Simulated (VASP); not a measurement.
# SiB3 in VASP: notebook

The runs below take SiB3 through relaxation of cell and atoms, with PBE.

Everything below comes from runs of VASP 6.6.1. Logs are shortened: lines on timing, memory, paths and dates and some standing lists are left out, and cuts for length are marked.

**1. The cell of the first run**

It takes space group P-3m1 (No. 164, trigonal). The conventional cell has a = 3.444 Å, b = 3.444 Å, c = 3.764 Å, α = 90.00°, β = 90.00°, γ = 120.00°. Within 2.5 Å of Si (site symmetry -3m) lie 2 B at 1.88 Å. B (site symmetry -3m) has 2 Si at 1.88 Å and 6 B at 1.99 Å within 2.5 Å. B (site symmetry 3m) has 6 B at 1.99 Å and 6 Si at 2.70 to 2.78 Å within 2.8 Å.

The cell was generated, and may not be a known phase.

**2. Relaxation of cell and atoms, PBE**

Input file INCAR:

```
SYSTEM = SiB3
ALGO = Normal ; EDIFF = 1E-7
EDIFFG = -0.08 ; ENCUT = 500
GGA = PE ; GGA_COMPAT = .False.
IBRION = 2 ; ISIF = 3
ISMEAR = 0 ; LASPH = .True.
LCHARG = .False. ; LREAL = .False.
LWAVE = .False. ; NELM = 120
NELMIN = 4 ; NSW = 36
PREC = Accurate ; SIGMA = 0.2
```

Input file KPOINTS:

```
k-points
0
Gamma
  7 7 5
  0 0 0
```

Input file POSCAR:

```
SiB3
1.0
    3.4442407800      0.0000000000      0.0000000000
   -1.7221203900      2.9828000100      0.0000000000
    0.0000000000      0.0000000000      3.7643396000
Si B
1 3
Direct
    0.0000000000      0.0000000000      0.5000000000
    0.0000000000      0.0000000000      0.0000000000
    0.3333333300      0.6666666700      0.0149376700
    0.6666666700      0.3333333300      0.9850623300
```

Potentials or basis: VASP PAW PBE potentials, release 64 (Si, B).

Launch:

```sh
> cat potpaw_PBE.64/Si/POTCAR potpaw_PBE.64/B/POTCAR > POTCAR
> mpirun -np 1 vasp_std > vasp.out
```

OUTCAR:

```text
SYSTEM = SiB3
   EDIFF = 1E-7
   EDIFFG = -0.08
   ENCUT = 500
   GGA = PE
   IBRION = 2
   ISIF = 3
   ISMEAR = 0
   LASPH = .True.
   LREAL = .False.
   NELM = 120
   NELMIN = 4
   NSW = 36
   PREC = Accurate

 ion  position               nearest neighbor table
   1  0.000  0.000  0.500-   2 1.88   2 1.88
   2  0.000  0.000  0.000-   1 1.88   1 1.88   4 1.99   3 1.99   3 1.99   4 1.99   4 1.99   3 1.99

   3  0.333  0.667  0.015-   2 1.99   2 1.99   2 1.99   4 1.99   4 1.99   4 1.99
   4  0.667  0.333  0.985-   2 1.99   2 1.99   2 1.99   3 1.99   3 1.99   3 1.99

  LATTYP: Found a hexagonal cell.
 ALAT       =     3.4442407800
 C/A-ratio  =     1.0929374107

  Lattice vectors:

 A1 = (   3.4442407800,   0.0000000000,   0.0000000000)
 A2 = (  -1.7221203900,   2.9828000100,   0.0000000000)
 A3 = (   0.0000000000,   0.0000000000,   3.7643396000)

Analysis of symmetry for initial positions (statically):
=====================================================================
 Subroutine PRICEL returns:
 Original cell was already a primitive cell.

 Routine SETGRP: Setting up the symmetry group for a
 hexagonal supercell.

 Subroutine GETGRP returns: Found 12 space group operations
 (whereof 12 operations were pure point group operations)
 out of a pool of 24 trial point group operations.

The static configuration has the point symmetry D_3d.

Analysis of symmetry for dynamics (positions and initial velocities):
=====================================================================
 Subroutine PRICEL returns:
 Original cell was already a primitive cell.

 Routine SETGRP: Setting up the symmetry group for a
 hexagonal supercell.

 Subroutine GETGRP returns: Found 12 space group operations
 (whereof 12 operations were pure point group operations)
 out of a pool of 24 trial point group operations.

The dynamic configuration has the point symmetry D_3d.

 Subroutine INISYM returns: Found 12 space group operations
 (whereof 12 operations are pure point group operations),
 and found     1 'primitive' translations

----------------------------------------------------------------------------------------

                                     Primitive cell

  volume of cell :      38.6729

  direct lattice vectors                    reciprocal lattice vectors
     3.444240780  0.000000000  0.000000000     0.290339748  0.167627732  0.000000000
    -1.722120390  2.982800010  0.000000000     0.000000000  0.335255464  0.000000000
     0.000000000  0.000000000  3.764339600     0.000000000  0.000000000  0.265650846

  length of vectors
     3.444240780  3.444240778  3.764339600     0.335255463  0.335255464  0.265650846

  position of ions in fractional coordinates (direct lattice)
     0.000000000  0.000000000  0.500000000
     0.000000000  0.000000000  0.000000000
     0.333333330  0.666666670  0.014937670
     0.666666670  0.333333330  0.985062330

  ion indices of the primitive-cell ions
   primitive index   ion index
                 1           1
                 2           2
                 3           3
                 4           4

----------------------------------------------------------------------------------------

 KPOINTS: k-points

Automatic generation of k-mesh.
 Grid dimensions read from file:
 generate k-points for:    7    7    5

 Generating k-lattice:

  Cartesian coordinates                     Fractional coordinates (reciprocal lattice)
     0.041477107  0.023946819  0.000000000     0.142857143  0.000000000  0.000000000
     0.000000000  0.047893638  0.000000000     0.000000000  0.142857143  0.000000000
     0.000000000  0.000000000  0.053130169     0.000000000  0.000000000  0.200000000

  Length of vectors
     0.047893638  0.047893638  0.053130169

  Shift w.r.t. Gamma in fractional coordinates (k-lattice)
     0.000000000  0.000000000  0.000000000

 Subroutine IBZKPT returns following result:
 ===========================================

 Found     32 irreducible k-points:

 Following reciprocal coordinates:
            Coordinates               Weight
  0.000000  0.000000  0.000000      1.000000
  0.142857  0.000000  0.000000      6.000000
  0.285714 -0.000000  0.000000      6.000000
  0.428571 -0.000000  0.000000      6.000000
  0.142857  0.142857  0.000000      6.000000
  0.285714  0.142857  0.000000     12.000000
[... 16 lines left out ...]
  0.000000  0.142857  0.400000      6.000000
  0.285714 -0.000000  0.400000      6.000000
 [... further k-points ...]
   k-points           NKPTS =     32   k-points in BZ     NKDIM =     32   number of bands    NBANDS=     10
   number of dos      NEDOS =    301   number of ions     NIONS =      4
   total plane-waves  NPLWV =  21952
   dimension x,y,z NGX =    28 NGY =   28 NGZ =   28
   dimension x,y,z NGXF=    56 NGYF=   56 NGZF=   56
   ions per type =               1   3
   NGX,Y,Z   is equivalent  to a cutoff of  13.51, 13.51, 12.37 a.u.
   NGXF,Y,Z  is equivalent  to a cutoff of  27.03, 27.03, 24.73 a.u.
 SYSTEM =  SiB3
   PREC   = accura    normal or accurate (medium, high low for compatibility)
   ISTART =      0    job   : 0-new  1-cont  2-samecut
   ICHARG =      2    charge: 1-file 2-atom 10-const
   ISPIN  =      1    spin polarized calculation?
   LNONCOLLINEAR =      F non collinear calculations
   LSORBIT =      F    spin-orbit coupling
   LASPH  =      T    aspherical Exc in radial PAW
   ENCUT  =  500.0 eV  36.75 Ry    6.06 a.u.   6.28  6.28  6.86*2*pi/ulx,y,z
   NELM   =    120;   NELMIN=  4; NELMDL= -5     # of ELM steps
   EDIFF  = 0.1E-06   stopping-criterion for ELM
   LREAL  =      F    real-space projection
   EDIFFG = -.8E-01   stopping-criterion for IOM
   NSW    =     36    number of steps for IOM
   IBRION =      2    ionic relax: 0-MD 1-quasi-New 2-CG
   NFREE  =      1    steps in history (QN), initial steepest desc. (CG)
   ISIF   =      3    stress and relaxation
   ISYM   =      2    0-nonsym 1-usesym 2-fastsym
   POTIM  = 0.5000    time-step for ionic-motion
   TEBEG  =    0.0;   TEEND  =   0.0 temperature during run
   PSTRESS=    0.0 pullay stress
   NELECT =      13.0000    total number of electrons
   NUPDOWN=      -1.0000    fix difference up-down
   EMIN   =  10.00;   EMAX   =-10.00  energy-range for DOS
   EFERMI =   0.00;   METHOD = LEGACY
   ISMEAR =     0;   SIGMA  =   0.20  broadening in eV -4-tet -1-fermi 0-gaus
   EFERMI_NEDOS =   21; number of points for ismear=-14 and -15
   IALGO  =     38    algorithm
   IMIX   =      4    mixing-type and parameters
     AMIX     =   0.40;   BMIX     =  1.00
     AMIX_MAG =   1.60;   BMIX_MAG =  1.00
  volume/ion in A,a.u.               =       9.67        65.24
  Fermi-wavevector in a.u.,A,eV,Ry     =   1.138292  2.151061 17.629196  1.295709
  Thomas-Fermi vector in A             =   2.274997
   LORBIT       =      0    0 simple, 1 ext, 2 COOP (PROOUT), +10 PAW based schemes
   GGA     = PE    functional components
   LHFCALC =     F    Hartree Fock is set to
   AEXX    =    0.0000 exact exchange contribution
   IVDW    =     0    specifies the selected vdW correction
   LEPSILON=     F    determine dielectric tensor
   LRPA    =     F    only Hartree local field effects (RPA)
 conjugate gradient relaxation of ions
 non-spin polarized calculation
 Gauss-broadening in eV      SIGMA  =   0.20
  energy-cutoff  :      500.00
  volume of cell :       38.67
 maximum number of plane-waves:       992
 NGX is ok and might be reduce to    28
   NGX = 13   NGY = 13   NGZ = 13

--------------------------------------- Ionic step        1  -------------------------------------------

 number of electron      13.0000001 magnetization

 Free energy of the ion-electron system (eV)
  ---------------------------------------------------
  ext. energy  EPLUGINS =         0.00000000
  ---------------------------------------------------
  free energy    TOTEN  =       -19.76885529 eV

  energy without entropy =      -19.73042278  energy(sigma->0) =      -19.74963904

------------------------ aborting loop because EDIFF is reached ----------------------------------------

  FORCE on cell =-STRESS in cart. coord.  units (eV):
  Direction    XX          YY          ZZ          XY          YZ          ZX
  --------------------------------------------------------------------------------------
  -------------------------------------------------------------------------------------
  Total       -3.9602711     -3.9602711      8.8387144      0.0000000      0.0000000      0.0000000
  in kB     -164.0699546   -164.0699543    366.1788415      0.0000000      0.0000000      0.0000000
  external PRESSURE =      12.6796442 kB  Pullay stress =       0.0000000 kB
[... 95 lines left out ...]
  FREE ENERGIE OF THE ION-ELECTRON SYSTEM (eV)
  ---------------------------------------------------
  free  energy   TOTEN  =       -21.7539203171 eV

  energy  without entropy=      -21.7180638522  energy(sigma->0) =      -21.73599208

 E-fermi :  10.1564     XC(G=0): -12.0342

 val. band max:       10.0774363294   @ k =   0.1429   0.1429   0.4000
 cond. band min:      10.1585710214   @ k =   0.0000   0.0000   0.4000
 fundamental gap:      0.0811346920
 Fermi energy:        10.1564336687

 k-point     1 :       0.0000    0.0000    0.0000
  band No.  band energies     occupation
      1      -7.3820      2.00000
      2      -0.3872      2.00000
      3      -0.2924      2.00000
      4       8.2754      2.00000
      5       8.2754      2.00000
      6      10.0168      1.67645
      7      10.0168      1.67645
      8      15.6803      0.00000
      9      15.8355      0.00000
     10      17.8649      0.00000
[... 287 lines left out ...]
 k-point    24 :       0.2857   -0.0000    0.4000
  band No.  band energies     occupation
      1      -5.2597      2.00000
      2      -2.2534      2.00000
      3       2.2947      2.00000
      4       5.1632      2.00000
      5       6.5492      2.00000
      6       6.8323      2.00000
      7      11.0207      0.00000
      8      11.5270      0.00000
      9      12.1734      0.00000
     10      15.0836      0.00000

 [... further k-points ...]

[... ionic steps 4 to 20 ...]

--------------------------------------- Ionic step       21  -------------------------------------------

 number of electron      12.9999999 magnetization

------------------------ aborting loop because EDIFF is reached ----------------------------------------

  FORCE on cell =-STRESS in cart. coord.  units (eV):
  Direction    XX          YY          ZZ          XY          YZ          ZX
  --------------------------------------------------------------------------------------
  -------------------------------------------------------------------------------------
  Total       -0.8099294     -0.8099294     -0.1583302      0.0000000     -0.0000000      0.0000000
  in kB      -38.6578953    -38.6578953     -7.5570923      0.0000000     -0.0000000      0.0000000
  external PRESSURE =     -28.2909610 kB  Pullay stress =       0.0000000 kB
[... 61 lines left out ...]
  energy  without entropy=      -22.8146284237  energy(sigma->0) =      -22.82070599

--------------------------------------- Ionic step       23  -------------------------------------------

 number of electron      12.9999999 magnetization

 Free energy of the ion-electron system (eV)
  ---------------------------------------------------
  ext. energy  EPLUGINS =         0.00000000
  ---------------------------------------------------
  free energy    TOTEN  =       -22.83330484 eV

  energy without entropy =      -22.81892480  energy(sigma->0) =      -22.82611482

 E-fermi :   9.7146     XC(G=0): -12.0119

 val. band max:        9.6653338738   @ k =   0.0000   0.4286   0.4000
 cond. band min:       9.8131412987   @ k =   0.0000   0.2857   0.4000
 fundamental gap:      0.1478074249
 Fermi energy:         9.7145707837

 k-point     1 :       0.0000    0.0000    0.0000
  band No.  band energies     occupation
      1      -7.1534      2.00000
      2      -0.6153      2.00000
      3      -0.6145      2.00000
      4       8.7458      2.00000
      5       8.7458      2.00000
      6      10.5456      0.00000
      7      10.5456      0.00000
      8      14.7331      0.00000
      9      15.9104      0.00000
     10      17.4802      0.00000
[... 330 lines left out ...]
  FREE ENERGIE OF THE ION-ELECTRON SYSTEM (eV)
  ---------------------------------------------------
  free  energy   TOTEN  =       -22.8333048403 eV

  energy  without entropy=      -22.8189248009  energy(sigma->0) =      -22.82611482

 reached required accuracy - stopping structural energy minimisation
```

Wall time 2.9 min (1 thread of Intel Xeon (Emerald Rapids), shared host); peak memory 0.16 GiB.

What came out:

```
Free energy                           : -22.8333 eV
Relaxed volume                        : 8.24 Å³/atom
Relaxed cell                          : a = 2.903 Å, b = 2.903 Å, c = 4.516 Å, α = 90.00°, β = 90.00°, γ = 120.00°
Space group after relaxing (to 0.1 Å) : P-3m1 (No. 164)
Pressure after relaxing               : 0.2 GPa
Largest force after relaxing          : 0.042 eV/Å
Band gap on the k mesh                : zero (an odd number of electrons rules out a gap without spin polarisation)
```

Forces on the atoms (eV/Å):
```
Si   0.000  0.000  0.000
B    0.000  0.000  0.000
B    0.000  0.000 -0.042
B    0.000  0.000  0.042
```

Stress tensor (GPa, compression positive):
```
 0.43  0.00  0.00
 0.00  0.43  0.00
 0.00  0.00 -0.17
```

Final structure:
```cif
data_structure
_symmetry_space_group_name_H-M 'P 1'
_symmetry_Int_Tables_number 1
_cell_length_a 2.9032
_cell_length_b 2.9032
_cell_length_c 4.5165
_cell_angle_alpha 90.000
_cell_angle_beta 90.000
_cell_angle_gamma 120.000
_cell_volume 32.97
loop_
_atom_site_label
_atom_site_type_symbol
_atom_site_fract_x
_atom_site_fract_y
_atom_site_fract_z
_atom_site_occupancy
Si1 Si 0.00000 0.00000 0.50000 1
B1 B 0.00000 0.00000 0.00000 1
B2 B 0.33333 0.66667 0.15983 1
B3 B 0.66667 0.33333 0.84017 1
```

Caveat: a cell axis changed by over 15 % at a fixed basis, so the end point is rough; an odd number of electrons without spin polarisation forces a metal; a magnetic or distorted state may lie lower; the relaxation stopped at a loose force limit of 0.08 eV/Å, so its end isn't a converged minimum.

**3. Relaxation of cell and atoms, PBE**

This run uses another cell than the first one, of 11.17 Å³/atom.

Input file INCAR:

```
SYSTEM = SiB3
PREC = Accurate
ENCUT = 500
EDIFF = 1E-7
ISMEAR = 0
SIGMA = 0.2
LREAL = .False.
LASPH = .True.
NELM = 120
ALGO = Normal
ISIF = 3
LWAVE = .False.
LCHARG = .False.
GGA = PE
IBRION = 2
NSW = 36
EDIFFG = -0.08
GGA_COMPAT = .False.
NELMIN = 4
```

Input file KPOINTS:

```
regular mesh
0
Gamma
  7 7 5
  0 0 0
```

Input file POSCAR:

```
SiB3
1.0
    3.4393582400      0.0000000000      0.0000000000
   -1.7196791200      2.9785716100      0.0000000000
    0.0000000000      0.0000000000      4.3633493000
Si B
1 3
Direct
    0.0000000000      0.0000000000      0.0000000000
    0.0000000000      0.0000000000      0.5000000000
    0.6666666700      0.3333333300      0.5000000000
    0.3333333300      0.6666666700      0.5000000000
```

Potentials or basis: VASP PAW PBE potentials, release 64 (Si, B).

Launch:

```sh
> cat potpaw_PBE.64/Si/POTCAR potpaw_PBE.64/B/POTCAR > POTCAR
> mpirun -np 1 vasp_std > vasp.out
```

Run time: 2.9 min. Hardware: 1 thread of Intel Xeon 8481C, shared host; peak memory 0.16 GiB.

It converged, with:

```
Free energy               : -21.9468 eV
Energy gained by relaxing : 396.0 meV/atom
Ionic steps               : 13
Pressure after relaxing   : -0.3 GPa
Band gap on the k mesh    : zero (an odd number of electrons rules out a gap without spin polarisation)
```

Stress tensor (GPa, compression positive):
```
-0.98  0.00  0.00
 0.00 -0.98  0.00
 0.00  0.00  1.03
```

Step by step:
| step | energy change (eV) | largest force (eV/Å) | pressure (GPa) | volume (Å³) |
| --- | --- | --- | --- | --- |
| 1 | 0.0000 | 0.0000 | -18.20 | 44.70 |
| 2 | -0.8913 | 0.0000 | 4.73 | 36.86 |
| 3 | -0.8969 | 0.0000 | 7.45 | 36.36 |
| 4 | -1.1457 | 0.0000 | 6.42 | 37.06 |
| 5 | -1.2047 | 0.0000 | 7.71 | 37.34 |
| 6 | -1.3451 | 0.0000 | 10.42 | 37.80 |
| 7 | -1.1990 | 0.0000 | 24.30 | 38.31 |
| 8 | -1.3844 | 0.0000 | 14.90 | 38.09 |
| 9 | -1.5495 | 0.0000 | 2.53 | 42.00 |
| 10 | -1.5623 | 0.0000 | -0.56 | 43.24 |
| 11 | -1.5631 | 0.0000 | -1.65 | 43.72 |
| 12 | -1.5770 | 0.0000 | -0.96 | 44.24 |
| 13 | -1.5842 | 0.0000 | -0.31 | 44.70 |

Final structure:
```
Si B
1.0
     2.94244    0.00000    0.00000
    -1.47122    2.54823    0.00000
     0.00000    0.00000    5.96128
Si B
1 3
Direct
  0.00000 0.00000 0.00000
  0.00000 0.00000 0.50000
  0.66667 0.33333 0.50000
  0.33333 0.66667 0.50000
```

Levels at points of the mesh, in eV from the Fermi level:
```
           k point  band 4  band 5  band 6  band 7  band 8  band 9  band 10
(0.00, 0.00, 0.00)   -3.52   -3.52   -3.51   -3.51   -0.16    5.31     8.59
```

Caveat: a cell axis changed by over 15 % at a fixed basis, so the end point is rough; an odd number of electrons without spin polarisation forces a metal; a magnetic or distorted state may lie lower.

The gap in the log of VASP goes by the Fermi energy; the results here count the filled bands.